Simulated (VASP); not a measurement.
Given:

```yaml
crystal:
  lattice:
    - [0.00000, 3.09665, 3.09665]
    - [3.09665, 0.00000, 3.09665]
    - [3.09665, 3.09665, 0.00000]
  atoms:
    - { symbol: Mn, position: [0.00000, 0.00000, 0.00000], spin: 4.1 }
    - { symbol: Sb, position: [0.25000, 0.25000, 0.25000], spin: -0.3 }
```

Method: r2SCAN meta-GGA, VASP's PBE PAW potentials (set 64) (plane waves; VASP 6.6.1). Numerical set-up: 400 eV cut-off, 11×11×11 Γ-centred mesh, tetrahedra with Blöchl corrections, potentials Mn_pv Sb.

Unless said otherwise, spin-orbit coupling is left out, though it shifts the bands of the heavy elements here.

Question: Estimate the cell moment, energy per atom (σ→0), band gap (over mesh and band path) with the smallest direct gap where there is one.

Answer: 
```yaml
band gap (over mesh and band path): none (metal, semimetal or under 0.01 eV)
cell_moment: 4.00 μB
energy per atom (σ→0): -20.173 eV/atom
```

Question: Give the moment on each site (PAW-sphere projection).

Answer: 
```json
[
 {"site": "Mn1", "moment (μB)": "4.12"},
 {"site": "Sb2", "moment (μB)": "-0.28"}
]
```

The absolute energy has meaning only against runs of the same code, potentials and settings.

The structure was generated: MnSb was put into the zinc blende type (F-43m), which need not be its known phase. It was relaxed first, which changed the volume by -10 %.
